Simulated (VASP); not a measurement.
Data:

```
CELL_PARAMETERS angstrom
      0.00000     3.13465     3.13465
      3.13465     0.00000     3.13465
      3.13465     3.13465     0.00000
ATOMIC_POSITIONS crystal
  Hg 0.00000 0.00000 0.00000
  Se 0.25000 0.25000 0.25000
```

These are PBE GGA, VASP's PBE PAW potentials (set 64) (plane waves; VASP 6.6.1) values and carry that method's errors. Settings: 480 eV cut-off, 10×10×10 Γ-centred mesh, first-order Methfessel-Paxton smearing of 0.10 eV, potentials Hg Se.

Stress in GPa, positive for a compressed cell; the cube axes lie along x, y and z, and the ions stay on their sites.

```
strain          σxx    σyy    σzz
------------  -----  -----  -----
none           0.01   0.01   0.01
εzz = +1.5 %  -0.53  -0.53  -0.75
εyy = -2.0 %   0.82   1.09   0.82
εxx = -1.5 %   0.81   0.61   0.61
```

Question: Fit C11 and C12 to these rows, and predict the stress for εxx = +4.0 %, εzz = +4.0 %.

Answer: Least squares on Δσ_i = −C11 ε_i − C12 (ε_j + ε_k) over all components shown gives C11 = 53 GPa and C12 = 39 GPa, and so σxx, σyy, σzz = -3.67, -3.12, -3.67 GPa. The run gave -2.95, -2.33, -2.95 GPa; the difference holds the non-linear terms and numerical noise.

Left out are shears, moved atoms, failed runs and, from the fit, strains over 2.5 %.

The compound is HgSe in the zinc blende structure.
